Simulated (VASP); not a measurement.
Level of theory: PBEsol GGA, VASP's PBE PAW potentials (set 64) (plane waves; VASP).

A VASP calculation is set up with these files.

File KPOINTS:
```
Automatic mesh
0
Gamma
6 6 6
0 0 0
```

File POSCAR:
```
SiS2
1
   -2.7685789956     2.8689185594     4.8790696053
    2.7685789956    -2.8689185594     4.8790696053
    2.7685789956     2.8689185594    -4.8790696053
Si S
2 4
Direct
  0.0000000000   0.7500000000   0.7500000000
  0.0000000000   0.2500000000   0.2500000000
  0.6803101688   0.8829777551   0.7973324137
  0.0856453413   0.3829777551   0.7026675863
  0.9143546587   0.6170222449   0.2973324137
  0.3196898312   0.1170222449   0.2026675863
```

### INCAR
```
SYSTEM = SiS2
PREC = Accurate; ENCUT = 400; LREAL = .FALSE.
LASPH = .TRUE.
EDIFF = 1E-8; NELM = 100; ALGO = Normal
ISMEAR = 0; SIGMA = 0.01
GGA = PS
IBRION = 8; NSW = 1
LWAVE = .FALSE.; LCHARG = .FALSE.
LEPSILON = .TRUE.
```

POTCAR, in this order: Si S (PBE.64 set). Program: vasp_std.

Output of the run:

OUTCAR:
```
 ion  position               nearest neighbor table
   1  0.000  0.750  0.750-   4 2.14   3 2.14   6 2.14   5 2.14   2 2.77   2 2.77
   2  0.000  0.250  0.250-   5 2.14   6 2.14   3 2.14   4 2.14   1 2.77   1 2.77
   3  0.680  0.883  0.797-   1 2.14   2 2.14
   4  0.086  0.383  0.703-   1 2.14   2 2.14
   5  0.914  0.617  0.297-   2 2.14   1 2.14
   6  0.320  0.117  0.203-   2 2.14   1 2.14
  LATTYP: Found a body centered orthorhombic cell.
 ALAT       =     5.5371579912
 B/A-ratio  =     1.0362422614
 C/A-ratio  =     1.7623010263
 Subroutine PRICEL returns:
 Original cell was already a primitive cell.
 Subroutine GETGRP returns: Found  8 space group operations
The static configuration has the point symmetry C_2h.
 The point group associated with its full space group is D_2h.
The dynamic configuration has the point symmetry C_2h.
 Subroutine INISYM returns: Found  8 space group operations
 Subroutine IBZKPT returns following result:
 Found     46 irreducible k-points:

 Following reciprocal coordinates:
            Coordinates               Weight
  0.000000  0.000000  0.000000      1.000000
  0.166667  0.000000  0.000000      4.000000
  0.333333  0.000000  0.000000      4.000000
  0.500000  0.000000  0.000000      2.000000
 -0.000000  0.166667  0.000000      4.000000
  0.166667  0.166667  0.000000      8.000000
  0.333333  0.166667  0.000000      8.000000
  0.500000  0.166667  0.000000      8.000000
 -0.333333  0.166667  0.000000      8.000000
 -0.166667  0.166667  0.000000      4.000000
 -0.000000  0.333333  0.000000      4.000000
  0.166667  0.333333  0.000000      8.000000
  0.333333  0.333333  0.000000      8.000000
  0.500000  0.333333  0.000000      8.000000
 -0.333333  0.333333  0.000000      4.000000
 -0.166667  0.333333  0.000000      8.000000
  0.000000  0.500000  0.000000      2.000000
  0.166667  0.500000 -0.000000      8.000000
  0.333333  0.500000  0.000000      8.000000
  0.500000  0.500000  0.000000      2.000000
  0.166667  0.166667  0.166667      8.000000
  0.333333  0.166667  0.166667      4.000000
 -0.166667  0.166667  0.166667      2.000000
  0.166667  0.333333  0.166667      4.000000
  0.333333  0.333333  0.166667      4.000000
 -0.333333  0.333333  0.166667      4.000000
 -0.166667  0.333333  0.166667      4.000000
  0.500000  0.500000  0.166667      4.000000
 -0.333333  0.500000  0.166667      8.000000
 -0.166667  0.500000  0.166667      4.000000
  0.333333 -0.333333  0.166667      4.000000
  0.500000 -0.333333  0.166667      8.000000
 -0.333333 -0.333333  0.166667      8.000000
 -0.166667 -0.333333  0.166667      4.000000
  0.166667 -0.166667  0.166667      2.000000
  0.333333 -0.166667  0.166667      4.000000
  0.500000 -0.166667  0.166667      4.000000
 -0.333333 -0.166667  0.166667      4.000000
 -0.166667 -0.166667  0.166667      2.000000
 -0.333333  0.333333  0.333333      2.000000
 Subroutine IBZKPT_HF returns following result:
   k-points           NKPTS =     46   k-points in BZ     NKDIM =     46   number of bands    NBANDS=     20
   number of dos      NEDOS =    301   number of ions     NIONS =      6
   total plane-waves  NPLWV =  74088
   dimension x,y,z NGX =    42 NGY =   42 NGZ =   42
   dimension x,y,z NGXF=    84 NGYF=   84 NGZF=   84
   ions per type =               2   4
   PREC   = accura    normal or accurate (medium, high low for compatibility)
   ISTART =      0    job   : 0-new  1-cont  2-samecut
   ICHARG =      2    charge: 1-file 2-atom 10-const
   ISPIN  =      1    spin polarized calculation?
   LNONCOLLINEAR =      F non collinear calculations
...
```

OSZICAR:
```
...
RMM:   7    -0.225938256391E-01   -0.26104E-05   -0.12754E-06  4662   0.336E-03    0.119E-03
RMM:   8    -0.225942958344E-01   -0.47020E-06    0.74149E-08  4836   0.128E-03    0.318E-04
RMM:   9    -0.225950909182E-01   -0.79508E-06   -0.76438E-08  4754   0.640E-04    0.164E-04
RMM:  10    -0.225952392383E-01   -0.14832E-06    0.63655E-08  4913   0.208E-04    0.667E-05
RMM:  11    -0.225952641022E-01   -0.24864E-07    0.21620E-07  4786   0.111E-04    0.244E-05
RMM:  12    -0.225952279737E-01    0.36129E-07    0.99493E-08  5276   0.347E-05    0.101E-05
RMM:  13    -0.225952446318E-01   -0.16658E-07   -0.89111E-09  4788   0.273E-05    0.675E-06
RMM:  14    -0.225952341575E-01    0.10474E-07    0.30316E-08  5033   0.124E-05    0.156E-06
RMM:  15    -0.225952318244E-01    0.23330E-08   -0.39347E-09  4930   0.937E-06    0.142E-06
 Linear response progress:
  Degree of freedom:   2/  6
       N       E                     dE             d eps       ncg     rms          rms(c)
RMM:   1    -0.268644806333E-01   -0.26864E-01    0.24503E-02  7565   0.115E+00
RMM:   2    -0.216184644928E-01    0.52460E-02   -0.35995E-03  4543   0.365E-01    0.255E-01
RMM:   3    -0.213803038922E-01    0.23816E-03   -0.36927E-04  4720   0.937E-02    0.131E-01
RMM:   4    -0.212460265968E-01    0.13428E-03   -0.18807E-04  4681   0.665E-02    0.286E-02
RMM:   5    -0.212207453439E-01    0.25281E-04   -0.15104E-05  4727   0.202E-02    0.693E-03
RMM:   6    -0.212117894012E-01    0.89559E-05   -0.37869E-06  4765   0.733E-03    0.246E-03
RMM:   7    -0.212133905997E-01   -0.16012E-05   -0.88667E-07  4695   0.299E-03    0.353E-04
RMM:   8    -0.212131065307E-01    0.28407E-06   -0.52753E-07  4910   0.669E-04    0.220E-04
RMM:   9    -0.212131965362E-01   -0.90006E-07   -0.34882E-08  4576   0.440E-04    0.506E-05
RMM:  10    -0.212132224223E-01   -0.25886E-07   -0.67144E-09  5049   0.111E-04    0.296E-05
RMM:  11    -0.212132182149E-01    0.42074E-08   -0.13723E-08  4756   0.622E-05    0.102E-05
 Linear response progress:
  Degree of freedom:   3/  6
       N       E                     dE             d eps       ncg     rms          rms(c)
RMM:   1    -0.267540669216E-01   -0.26754E-01    0.24517E-02  7561   0.114E+00
RMM:   2    -0.216664748395E-01    0.50876E-02   -0.35310E-03  4526   0.360E-01    0.254E-01
RMM:   3    -0.214204545803E-01    0.24602E-03   -0.34088E-04  4689   0.923E-02    0.132E-01
RMM:   4    -0.212746539856E-01    0.14580E-03   -0.18883E-04  4714   0.674E-02    0.277E-02
RMM:   5    -0.212483511516E-01    0.26303E-04   -0.13927E-05  4766   0.201E-02    0.690E-03
RMM:   6    -0.212397408879E-01    0.86103E-05   -0.28736E-06  4764   0.721E-03    0.251E-03
RMM:   7    -0.212415149714E-01   -0.17741E-05   -0.38921E-07  4630   0.329E-03    0.391E-04
RMM:   8    -0.212409856679E-01    0.52930E-06   -0.10985E-07  4858   0.759E-04    0.282E-04
RMM:   9    -0.212410528467E-01   -0.67179E-07   -0.46904E-09  4501   0.620E-04    0.745E-05
RMM:  10    -0.212411579001E-01   -0.10505E-06    0.43508E-08  4948   0.155E-04    0.347E-05
RMM:  11    -0.212411533785E-01    0.45216E-08    0.61541E-09  4806   0.854E-05    0.169E-05
 Linear response progress:
  Degree of freedom:   4/  6
       N       E                     dE             d eps       ncg     rms          rms(c)
RMM:   1    -0.118724681142E+00   -0.11872E+00    0.13115E-02  9988   0.214E+00
RMM:   2    -0.114060176432E+00    0.46645E-02   -0.49243E-03  7067   0.397E-01    0.165E-01
RMM:   3    -0.114253918278E+00   -0.19374E-03   -0.10964E-03  7539   0.139E-01    0.789E-02
RMM:   4    -0.114544080731E+00   -0.29016E-03   -0.39464E-04  7907   0.768E-02    0.255E-02
RMM:   5    -0.114425056308E+00    0.11902E-03   -0.44423E-05  7579   0.301E-02    0.824E-03
RMM:   6    -0.114479687487E+00   -0.54631E-04   -0.58201E-06  7808   0.102E-02    0.534E-03
RMM:   7    -0.114486728288E+00   -0.70408E-05   -0.11697E-06  8050   0.423E-03    0.986E-04
RMM:   8    -0.114482416067E+00    0.43122E-05   -0.31689E-07  7967   0.154E-03    0.672E-04
RMM:   9    -0.114485641862E+00   -0.32258E-05   -0.13976E-07  8260   0.832E-04    0.111E-04
RMM:  10    -0.114484724512E+00    0.91735E-06   -0.37745E-09  8157   0.280E-04    0.597E-05
RMM:  11    -0.114484705981E+00    0.18531E-07   -0.12613E-07  7862   0.111E-04    0.426E-05
RMM:  12    -0.114484648637E+00    0.57344E-07   -0.64672E-08  8746   0.479E-05    0.121E-05
RMM:  13    -0.114484682246E+00   -0.33608E-07   -0.90019E-08  8041   0.316E-05    0.308E-06
RMM:  14    -0.114484662247E+00    0.19999E-07   -0.74857E-08  7967   0.158E-05    0.116E-06
RMM:  15    -0.114484665276E+00   -0.30289E-08   -0.49487E-08  8311   0.131E-05    0.110E-06
 Linear response progress:
  Degree of freedom:   5/  6
       N       E                     dE             d eps       ncg     rms          rms(c)
RMM:   1    -0.120779153162E+00   -0.12078E+00   -0.20214E-02  6284   0.211E+00
RMM:   2    -0.114322948468E+00    0.64562E-02   -0.54720E-03  4485   0.410E-01    0.233E-01
RMM:   3    -0.114395449411E+00   -0.72501E-04   -0.50360E-04  4705   0.111E-01    0.117E-01
RMM:   4    -0.114582757638E+00   -0.18731E-03   -0.22708E-04  4717   0.661E-02    0.241E-02
RMM:   5    -0.114557875451E+00    0.24882E-04   -0.21987E-05  4790   0.227E-02    0.873E-03
RMM:   6    -0.114568952302E+00   -0.11077E-04   -0.96416E-07  4848   0.537E-03    0.533E-03
RMM:   7    -0.114576909969E+00   -0.79577E-05   -0.73452E-07  4774   0.295E-03    0.103E-03
RMM:   8    -0.114576713463E+00    0.19651E-06   -0.15408E-06  4907   0.887E-04    0.540E-04
RMM:   9    -0.114578143921E+00   -0.14305E-05   -0.18194E-07  4769   0.516E-04    0.107E-04
RMM:  10    -0.114578054899E+00    0.89022E-07   -0.60622E-08  4999   0.167E-04    0.558E-05
RMM:  11    -0.114577922451E+00    0.13245E-06   -0.21737E-08  4544   0.126E-04    0.259E-05
RMM:  12    -0.114577950653E+00   -0.28202E-07   -0.11664E-07  5207   0.481E-05    0.132E-05
RMM:  13    -0.114577992441E+00   -0.41788E-07   -0.68286E-08  4944   0.338E-05    0.306E-06
RMM:  14    -0.114577986599E+00    0.58414E-08   -0.62971E-08  5290   0.232E-05    0.141E-06
 Linear response progress:
  Degree of freedom:   6/  6
       N       E                     dE             d eps       ncg     rms          rms(c)
RMM:   1    -0.121115891101E+00   -0.12112E+00   -0.20035E-02  6290   0.211E+00
RMM:   2    -0.114804193831E+00    0.63117E-02   -0.54036E-03  4506   0.408E-01    0.231E-01
RMM:   3    -0.114864893282E+00   -0.60699E-04   -0.53084E-04  4691   0.112E-01    0.116E-01
RMM:   4    -0.115047557679E+00   -0.18266E-03   -0.23986E-04  4714   0.671E-02    0.242E-02
RMM:   5    -0.115022517622E+00    0.25040E-04   -0.21241E-05  4766   0.232E-02    0.873E-03
RMM:   6    -0.115034142185E+00   -0.11625E-04   -0.10859E-06  4841   0.553E-03    0.535E-03
RMM:   7    -0.115041267356E+00   -0.71252E-05   -0.19383E-07  4764   0.302E-03    0.107E-03
RMM:   8    -0.115040953851E+00    0.31350E-06    0.15336E-06  4900   0.905E-04    0.546E-04
RMM:   9    -0.115042275505E+00   -0.13217E-05    0.48957E-08  4757   0.541E-04    0.106E-04
RMM:  10    -0.115042143732E+00    0.13177E-06    0.85545E-08  5000   0.176E-04    0.551E-05
RMM:  11    -0.115041947064E+00    0.19667E-06   -0.21608E-07  4552   0.130E-04    0.235E-05
RMM:  12    -0.115041966425E+00   -0.19361E-07   -0.20508E-07  5186   0.494E-05    0.133E-05
RMM:  13    -0.115042003432E+00   -0.37007E-07   -0.96729E-08  4964   0.340E-05    0.318E-06
RMM:  14    -0.115041997621E+00    0.58110E-08   -0.99458E-08  5314   0.248E-05    0.140E-06
 Linear response finished
```

OUTCAR:
```
------------------------ aborting loop because EDIFF is reached ----------------------------------------

 HEAD OF MICROSCOPIC STATIC DIELECTRIC TENSOR (INDEPENDENT PARTICLE, excluding Hartree and local field effects)
 ------------------------------------------------------
           5.576046     0.000000     0.000000
           0.000000     4.449826    -0.000000
           0.000000     0.000000     4.517806
 ------------------------------------------------------

 MACROSCOPIC STATIC DIELECTRIC TENSOR (including local field effects in DFT)
 ------------------------------------------------------
           4.961699     0.000000     0.000000
           0.000000     3.309331    -0.000000
           0.000000     0.000000     3.530431
 ------------------------------------------------------

 PIEZOELECTRIC TENSOR (including local field effects)  for field in x, y, z        (e  Angst)
          XX          YY          ZZ          XY          YZ          ZX
  --------------------------------------------------------------------------------
  x     0.00000     0.00000     0.00000     0.00000     0.00000     0.00000
  y     0.00000     0.00000     0.00000     0.00000     0.00000     0.00000
  z     0.00000     0.00000     0.00000     0.00000     0.00000     0.00000

 PIEZOELECTRIC TENSOR (including local field effects)  for field in x, y, z        (C/m^2)
          XX          YY          ZZ          XY          YZ          ZX
  --------------------------------------------------------------------------------
  x     0.00000     0.00000     0.00000     0.00000     0.00000     0.00000
  y     0.00000     0.00000     0.00000     0.00000     0.00000     0.00000
  z     0.00000     0.00000     0.00000     0.00000     0.00000     0.00000

 BORN EFFECTIVE CHARGES (including local field effects) (in |e|, cummulative output)
 ---------------------------------------------------------------------------------
 ion    1
    1     4.25634     0.00000     0.00000
    2     0.00000     1.31388     0.00000
    3     0.00000     0.00000     1.40213
 ion    2
    1     4.25634     0.00000     0.00000
    2     0.00000     1.31388     0.00000
    3     0.00000     0.00000     1.40213
 ion    3
    1    -2.12817     0.00000     0.00000
    2     0.00000    -0.65694    -0.31628
    3     0.00000    -0.38826    -0.70106
 ion    4
    1    -2.12817     0.00000     0.00000
    2     0.00000    -0.65694     0.31628
    3     0.00000     0.38826    -0.70106
 ion    5
    1    -2.12817     0.00000     0.00000
    2     0.00000    -0.65694     0.31628
    3    -0.00000     0.38826    -0.70106
 ion    6
    1    -2.12817     0.00000     0.00000
    2     0.00000    -0.65694    -0.31628
    3     0.00000    -0.38826    -0.70106

   1 f  =   18.364584 THz   115.388085 2PiTHz  612.576586 cm-1    75.949783 meV
             X         Y         Z           dx          dy          dz
      4.152868  0.000000  0.000000     0.607557   -0.000000   -0.000000
      1.384289  0.000000  0.000000    -0.607557   -0.000000   -0.000000
      2.768579  1.706045  3.737150     0.000000    0.185984    0.175633
      2.768579  1.162874 -1.141919     0.000000    0.185984   -0.175633
     -0.000000  1.706045  6.020989     0.000000   -0.185984    0.175633
      0.000000  1.162874  1.141919     0.000000   -0.185984   -0.175633

   2 f  =   17.188599 THz   107.999152 2PiTHz  573.349944 cm-1    71.086301 meV
             X         Y         Z           dx          dy          dz
      4.152868  0.000000  0.000000    -0.000000   -0.542363   -0.000000
      1.384289  0.000000  0.000000    -0.000000   -0.542363   -0.000000
      2.768579  1.706045  3.737150     0.000000    0.253734    0.196316
      2.768579  1.162874 -1.141919     0.000000    0.253734   -0.196316
     -0.000000  1.706045  6.020989     0.000000    0.253734   -0.196316
      0.000000  1.162874  1.141919     0.000000    0.253734    0.196316

   3 f  =   17.112644 THz   107.521912 2PiTHz  570.816352 cm-1    70.772176 meV
             X         Y         Z           dx          dy          dz
      4.152868  0.000000  0.000000     0.000000   -0.000000    0.542378
      1.384289  0.000000  0.000000    -0.000000   -0.000000    0.542378
      2.768579  1.706045  3.737150    -0.000000   -0.196251   -0.253769
      2.768579  1.162874 -1.141919     0.000000    0.196251   -0.253769
     -0.000000  1.706045  6.020989    -0.000000    0.196251   -0.253769
      0.000000  1.162874  1.141919    -0.000000   -0.196251   -0.253769

   4 f  =   13.785371 THz    86.616038 2PiTHz  459.830470 cm-1    57.011686 meV
             X         Y         Z           dx          dy          dz
      4.152868  0.000000  0.000000    -0.589658   -0.000000    0.000000
      1.384289  0.000000  0.000000    -0.589658    0.000000   -0.000000
      2.768579  1.706045  3.737150     0.275956    0.000000    0.000000
      2.768579  1.162874 -1.141919     0.275956   -0.000000    0.000000
     -0.000000  1.706045  6.020989     0.275956    0.000000   -0.000000
      0.000000  1.162874  1.141919     0.275956   -0.000000   -0.000000

   5 f  =   12.789287 THz    80.357457 2PiTHz  426.604678 cm-1    52.892215 meV
             X         Y         Z           dx          dy          dz
      4.152868  0.000000  0.000000     0.000000   -0.525880    0.000000
      1.384289  0.000000  0.000000     0.000000    0.525880   -0.000000
      2.768579  1.706045  3.737150    -0.334253    0.000000    0.000000
      2.768579  1.162874 -1.141919    -0.334253   -0.000000    0.000000
     -0.000000  1.706045  6.020989     0.334253    0.000000   -0.000000
      0.000000  1.162874  1.141919     0.334253   -0.000000   -0.000000

   6 f  =   12.682362 THz    79.685631 2PiTHz  423.038065 cm-1    52.450012 meV
             X         Y         Z           dx          dy          dz
      4.152868  0.000000  0.000000    -0.000000   -0.000000   -0.523214
      1.384289  0.000000  0.000000    -0.000000    0.000000    0.523214
      2.768579  1.706045  3.737150    -0.336339   -0.000000   -0.000000
      2.768579  1.162874 -1.141919     0.336339    0.000000   -0.000000
     -0.000000  1.706045  6.020989    -0.336339   -0.000000    0.000000
      0.000000  1.162874  1.141919     0.336339    0.000000    0.000000
...
```
(Selected blocks of OUTCAR.)

Tensors are in the Cartesian frame of the cell as typed. Without a dispersion term in the relaxation, distances and binding between the weakly bound layers, chains or molecules are unreliable, and so is what depends on them.

The compound is SiS2 in the sg72 structure. It was relaxed first.
